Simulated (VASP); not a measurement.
Given:

```
RhSi
1.0
    5.54087     0.00000     0.00000
    0.00000     3.08168     0.00000
    0.00000     0.00000     6.38834
Si Rh
4 4
Direct
  0.18366   0.25000   0.44366
  0.81634   0.75000   0.55634
  0.31634   0.75000   0.94366
  0.68366   0.25000   0.05634
  0.00216   0.25000   0.79735
  0.99784   0.75000   0.20265
  0.49784   0.75000   0.29735
  0.50216   0.25000   0.70265
```

The numbers are results of r2SCAN meta-GGA, VASP's PBE PAW potentials (set 64) (plane waves; VASP 6.6.1), not measurements. Numerical set-up: 400 eV cut-off, 6×11×6 Γ-centred mesh, tetrahedra with Blöchl corrections, potentials Si Rh_pv.

The cores are frozen, which limits the accuracy of field gradients.

### Question
Give the principal components of the electric field gradient (V/Å²) and the asymmetry η at each nucleus.

### Answer

| atom | Vxx | Vyy | Vzz | η |
|---|---|---|---|---|
| Si1 | 26.7 | 6.8 | -33.5 | 0.59 |
| Si2 | 26.7 | 6.8 | -33.5 | 0.59 |
| Si3 | 26.7 | 6.8 | -33.5 | 0.59 |
| Si4 | 26.7 | 6.8 | -33.5 | 0.59 |
| Rh5 | -59.6 | -19.9 | 79.6 | 0.50 |
| Rh6 | -59.6 | -19.9 | 79.6 | 0.50 |
| Rh7 | -59.6 | -19.9 | 79.6 | 0.50 |
| Rh8 | -59.6 | -19.9 | 79.6 | 0.50 |

The structure comes from a computed database's SiRh entry (Pnma); how it stands against other phases isn't given here. It was relaxed first.
